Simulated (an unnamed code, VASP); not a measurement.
AgPt3: VASP beside the unnamed code

```
Pt Ag
1.0
     2.77469    0.00000    0.00000
     1.38734    2.40295    0.00000
     0.00000    0.00000   32.85866
Pt Ag
6 2
Direct
  0.00000 0.00000 0.25020
  0.33333 0.33333 0.32167
  0.66667 0.66667 0.39228
  0.00000 0.00000 0.46280
  0.33333 0.33333 0.53373
  0.66667 0.66667 0.60548
  0.00000 0.00000 0.67903
  0.66667 0.66667 0.75481
```

Alike in both runs: functional PBE; k mesh 18 × 18 × 1; occupations gaussian, width 0.1 eV; no spin polarisation.

The unnamed code relaxed the structure, and its values are those at the end. VASP's run is a single point on that final structure, the one shown.

|  | VASP | unnamed code |
| --- | --- | --- |
| version | VASP 6.6.1 | unnamed code |
| potentials or method | VASP PAW PBE potentials, release 64 (Pt, Ag) | scalar-relativistic, plane waves, PAW |
| plane-wave cutoff (eV) | 520 | 420 |
| valence electrons in the cell | 82 | 146 |

VASP gave:

- rms of the force components (eV/Å): 0.005

Q: What did the unnamed code give for the same quantities?

A: rms of the force components (eV/Å): 0.000.

The two sets of potentials don't hold the same shells in valence.

The runs have no spin-orbit coupling, so splittings on Pt are missing.

How long it took:

|  | VASP | unnamed code |
| --- | --- | --- |
| wall time | not given | 53 s |
| run on | 1 core | 4 threads |
| processor | AMD EPYC 7R13 (Zen 3) | Intel Xeon 6975P-C (Granite Rapids) |
| launch command | `mpirun -np 1 vasp_std > vasp.out` | `dft run input.yaml --threads 4 --pin off --max-ram 8192MiB --backend cpu --events-out ev --progress --plain --runs-dir out` |

Each time is that of a single run on a host shared with other jobs, which can slow it. The unnamed code's time covers its whole relaxation, of 5 steps. The unnamed code was a development build.
